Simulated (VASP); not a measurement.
The cell holds one CdS (zinc blende) (110) slab, with vacuum along c, ions free to move until forces fall under 0.03 eV/Å, no reconstruction beyond this cell, dipole correction on. Ionisation potential and electron affinity count from the cell's own band edges, surface states included.

```
CELL_PARAMETERS angstrom
      5.83564     0.00000     0.00000
      0.00000     4.12642     0.00000
      0.00000     0.00000    27.41956
ATOMIC_POSITIONS crystal
  Cd 0.94476 0.00000 0.67057
  Cd 0.51508 0.50000 0.61803
  Cd 0.01539 0.00000 0.53467
  Cd 0.51539 0.50000 0.46533
  Cd 0.01508 0.00000 0.38197
  Cd 0.44476 0.50000 0.32943
  S  0.26486 0.00000 0.61117
  S  0.74751 0.50000 0.69474
  S  0.26240 0.00000 0.45972
  S  0.76240 0.50000 0.54028
  S  0.24751 0.00000 0.30526
  S  0.76486 0.50000 0.38883
```

These are PBEsol GGA, VASP's PBE PAW potentials (set 64) (plane waves; VASP) values and carry that method's errors. Numerical set-up: 400 eV cut-off, 4×5×1 Γ-centred mesh, Gaussian smearing of 0.050 eV, potentials Cd S.

Slab and bulk use different k-meshes, so the surface energy is good to a few per cent at best.

Task: Predict its surface energy, ionisation potential, electron affinity, band gap (on the k-mesh).

Result: 
```yaml
surface_energy: 0.43 J/m^2
ionisation_potential: 5.99 eV
electron_affinity: 4.52 eV
band gap (on the k-mesh): 1.47 eV
```

The cell is a thin slab with vacuum, built from CdS (zinc blende, a metastable form; wurtzite is the usual one): (110) face.
